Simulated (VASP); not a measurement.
Here is the system:

```xyz
2
Lattice="0.0000 3.4869 3.4869 3.4869 0.0000 3.4869 3.4869 3.4869 0.0000" Properties=species:S:1:pos:R:3 pbc="T T T"
Cs     0.0000     0.0000     0.0000
Cl     3.4869     3.4869     3.4869
```

Method: PBE GGA with D3 dispersion (Becke-Johnson damping), VASP's PBE PAW potentials (set 64) (plane waves; VASP 6.6.1). Run with 400 eV cut-off, Gaussian smearing of 0.050 eV, potentials Cs_sv Cl.

Unless said otherwise, spin-orbit coupling is left out, though it shifts the bands of the heavy elements here.

Question: Predict the band gap (along the path) with the smallest direct gap where there is one.

Answer: 
| Quantity | Result |
|---|---|
| band gap (along the path) | 4.95 eV |
| smallest direct gap (along the path) | 4.97 eV |

Total energies compare only between runs with the same potentials, cut-off and functional.

The structure comes from a measured CsCl entry (Fm-3m) of the Crystallography Open Database, whose conditions weren't checked. It was relaxed first.
